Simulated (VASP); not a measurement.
# LaP (Fm-3m) in VASP: single point with PBEsol

Aim: the single point of LaP with PBEsol.

Program: VASP 6.6.1. These are calculated values, not measurements. Logs are shortened: lines on timing, memory, paths and dates and some standing lists are left out, and cuts for length are marked.

### 1 The structure

The structure is cubic, space group Fm-3m (No. 225). The conventional cell has a = 5.979 Å, b = 5.979 Å, c = 5.979 Å, α = 90.00°, β = 90.00°, γ = 90.00°. La (site symmetry m-3m) has 6 P at 2.99 Å as nearest neighbours. P (site symmetry m-3m) is surrounded by 6 La at 2.99 Å.

The cell comes from a database or a generator and needn't be the stable form of this composition.

### 2 Single point, PBEsol

INCAR reads:

```
ALGO = Normal ; EDIFF = 1E-6
ENCUT = 520 ; GGA = PS
ISIF = 2 ; ISMEAR = 0
LASPH = T ; LCHARG = F
LREAL = F ; LWAVE = F
NBANDS = 15 ; NELM = 80
PREC = Accurate ; SIGMA = 0.05
```

KPOINTS reads:

```
k-points
0
Gamma
  10 10 10
```

POSCAR reads:

```
LaP
1.0
    0.0000000000      2.9893118767      2.9893118767
    2.9893118767      0.0000000000      2.9893118767
    2.9893118767      2.9893118767      0.0000000000
La P
1 1
Direct
    0.5000000000      0.5000000000      0.5000000000
    0.0000000000      0.0000000000      0.0000000000
```

Potentials or basis: VASP PAW PBE potentials, release 64 (La, P).

On the command line:

```sh
> cat potpaw_PBE.64/La/POTCAR potpaw_PBE.64/P/POTCAR > POTCAR
> mpirun -np 1 vasp_std > vasp.out
```

OUTCAR:

```text
EDIFF = 1E-6
   ENCUT = 520
   GGA = PS
   ISIF = 2
   ISMEAR = 0
   LASPH = T
   LREAL = F
   NELM = 80
   PREC = Accurate

 ion  position               nearest neighbor table
   1  0.500  0.500  0.500-   2 2.99   2 2.99   2 2.99   2 2.99   2 2.99   2 2.99
   2  0.000  0.000  0.000-   1 2.99   1 2.99   1 2.99   1 2.99   1 2.99   1 2.99

  LATTYP: Found a face centered cubic cell.
 ALAT       =     5.9786237534

  Lattice vectors:

 A1 = (   0.0000000000,   2.9893118767,   2.9893118767)
 A2 = (   2.9893118767,   0.0000000000,   2.9893118767)
 A3 = (   2.9893118767,   2.9893118767,   0.0000000000)

Analysis of symmetry for initial positions (statically):
=====================================================================
 Subroutine PRICEL returns:
 Original cell was already a primitive cell.

 Routine SETGRP: Setting up the symmetry group for a
 face centered cubic supercell.

 Subroutine GETGRP returns: Found 48 space group operations
 (whereof 48 operations were pure point group operations)
 out of a pool of 48 trial point group operations.

The static configuration has the point symmetry O_h .

Analysis of symmetry for dynamics (positions and initial velocities):
=====================================================================
 Subroutine PRICEL returns:
 Original cell was already a primitive cell.

 Routine SETGRP: Setting up the symmetry group for a
 face centered cubic supercell.

 Subroutine GETGRP returns: Found 48 space group operations
 (whereof 48 operations were pure point group operations)
 out of a pool of 48 trial point group operations.

The dynamic configuration has the point symmetry O_h .

 Subroutine INISYM returns: Found 48 space group operations
 (whereof 48 operations are pure point group operations),
 and found     1 'primitive' translations

----------------------------------------------------------------------------------------

                                     Primitive cell

  volume of cell :      53.4249

  direct lattice vectors                    reciprocal lattice vectors
     0.000000000  2.989311877  2.989311877    -0.167262574  0.167262574  0.167262574
     2.989311877  0.000000000  2.989311877     0.167262574 -0.167262574  0.167262574
     2.989311877  2.989311877  0.000000000     0.167262574  0.167262574 -0.167262574

  length of vectors
     4.227525398  4.227525398  4.227525398     0.289707277  0.289707277  0.289707277

  position of ions in fractional coordinates (direct lattice)
     0.500000000  0.500000000  0.500000000
     0.000000000  0.000000000  0.000000000

  ion indices of the primitive-cell ions
[... 82 lines left out ...]
   ISYM   =      2    0-nonsym 1-usesym 2-fastsym
   POTIM  = 0.5000    time-step for ionic-motion
   TEBEG  =    0.0;   TEEND  =   0.0 temperature during run
   PSTRESS=    0.0 pullay stress
   NELECT =      16.0000    total number of electrons
   NUPDOWN=      -1.0000    fix difference up-down
   EMIN   =  10.00;   EMAX   =-10.00  energy-range for DOS
   EFERMI =   0.00;   METHOD = LEGACY
   ISMEAR =     0;   SIGMA  =   0.05  broadening in eV -4-tet -1-fermi 0-gaus
   EFERMI_NEDOS =   21; number of points for ismear=-14 and -15
   IALGO  =     38    algorithm
   IMIX   =      4    mixing-type and parameters
     AMIX     =   0.40;   BMIX     =  1.00
     AMIX_MAG =   1.60;   BMIX_MAG =  1.00
  volume/ion in A,a.u.               =      26.71       180.26
  Fermi-wavevector in a.u.,A,eV,Ry     =   1.095301  2.069819 16.322704  1.199685
  Thomas-Fermi vector in A             =   2.231622
   LORBIT       =      0    0 simple, 1 ext, 2 COOP (PROOUT), +10 PAW based schemes
   GGA     = PS    functional components
   LHFCALC =     F    Hartree Fock is set to
   AEXX    =    0.0000 exact exchange contribution
   IVDW    =     0    specifies the selected vdW correction
   LEPSILON=     F    determine dielectric tensor
   LRPA    =     F    only Hartree local field effects (RPA)
 non-spin polarized calculation
 Gauss-broadening in eV      SIGMA  =   0.05
  energy-cutoff  :      520.00
  volume of cell :       53.42
 maximum number of plane-waves:      1459
   NGX = 15   NGY = 15   NGZ = 15

 number of electron      16.0000000 magnetization

 Free energy of the ion-electron system (eV)
  ---------------------------------------------------
  ext. energy  EPLUGINS =         0.00000000
  ---------------------------------------------------
  free energy    TOTEN  =       -14.22695168 eV

  energy without entropy =      -14.22650587  energy(sigma->0) =      -14.22672877

 E-fermi :   6.5351     XC(G=0):  -9.9500

 val. band max:        6.5290978901   @ k =   0.1000   0.1000   0.0000
 cond. band min:       6.6846986976   @ k =   0.0000   0.0000   0.0000
 fundamental gap:      0.1556008075
 Fermi energy:         6.5350726350

 k-point     1 :       0.0000    0.0000    0.0000
  band No.  band energies     occupation
      1     -25.0604      2.00000
      2      -8.5816      2.00000
      3      -8.5816      2.00000
      4      -8.5816      2.00000
      5      -2.6392      2.00000
      6       6.6847      0.00002
      7       6.6847      0.00002
      8       6.6847      0.00002
      9       8.3038      0.00000
     10       8.3038      0.00000
     11       8.3038      0.00000
     12       9.2081      0.00000
     13       9.2081      0.00000
     14       9.3607      0.00000
[... 401 lines left out ...]
      2      -9.0831      2.00000
      3      -8.7703      2.00000
      4      -8.7485      2.00000
      5      -1.9742      2.00000
      6       4.8081      2.00000
      7       5.9330      2.00000
      8       6.1822      2.00000
      9       7.0698      0.00000
     10       9.6301      0.00000
     11       9.6754      0.00000
     12       9.7278      0.00000
     13       9.7365      0.00000
     14       9.8876      0.00000
     15      10.0853      0.00000

 [... further k-points ...]
[... 5 lines left out ...]
  --------------------------------------------------------------------------------------
  -------------------------------------------------------------------------------------
  Total       -0.0236277     -0.0236277     -0.0236277     -0.0000000     -0.0000000     -0.0000000
  in kB       -0.7085788     -0.7085788     -0.7085788     -0.0000000     -0.0000000     -0.0000000
  external PRESSURE =      -0.7085788 kB  Pullay stress =       0.0000000 kB

 VOLUME and BASIS-vectors are now :
 -----------------------------------------------------------------------------
  energy-cutoff  :      520.00
  volume of cell :       53.42
      direct lattice vectors                 reciprocal lattice vectors
     0.000000000  2.989311877  2.989311877    -0.167262574  0.167262574  0.167262574
     2.989311877  0.000000000  2.989311877     0.167262574 -0.167262574  0.167262574
     2.989311877  2.989311877  0.000000000     0.167262574  0.167262574 -0.167262574

 POSITION                                       TOTAL-FORCE (eV/Angst)
 -----------------------------------------------------------------------------------
      2.98931      2.98931      2.98931         0.000000     -0.000000      0.000000
      0.00000      0.00000      0.00000        -0.000000      0.000000     -0.000000
 -----------------------------------------------------------------------------------
    total drift:                                0.000000     -0.000000      0.000000

  FREE ENERGIE OF THE ION-ELECTRON SYSTEM (eV)
  ---------------------------------------------------
  free  energy   TOTEN  =       -14.2269516784 eV

  energy  without entropy=      -14.2265058673  energy(sigma->0) =      -14.22672877
```

stdout:

```text
POSCAR found type information on POSCAR LaP
 POSCAR found :  2 types and       2 ions
 scaLAPACK will be used
 -----------------------------------------------------------------------------
|                                                                             |
|                                                                             |
|     You enforced a specific xc type in the INCAR file but a different       |
|     I HOPE YOU KNOW WHAT YOU ARE DOING!                                     |
|                                                                             |
 -----------------------------------------------------------------------------

 LDA part: xc-table for (Slater+PW92), standard interpolation
 POSCAR, INCAR and KPOINTS ok, starting setup
 FFT: planning ... GRIDC
 FFT: planning ... GRID_SOFT
 FFT: planning ... GRID
 WAVECAR not read
 entering main loop
```

Wall time 31 s (1 thread of Intel Xeon 6975P-C (Granite Rapids), shared host); peak memory 0.2 GiB.

Results:

- Free energy: -14.2270 eV
- Pressure: -0.1 GPa
- Band gap on the k mesh: none (metal or under the smearing width)

Caveat: the PAW data sets were made with another functional, which shifts forces and pressure a little. The run has no spin-orbit coupling, so splittings on La are missing.
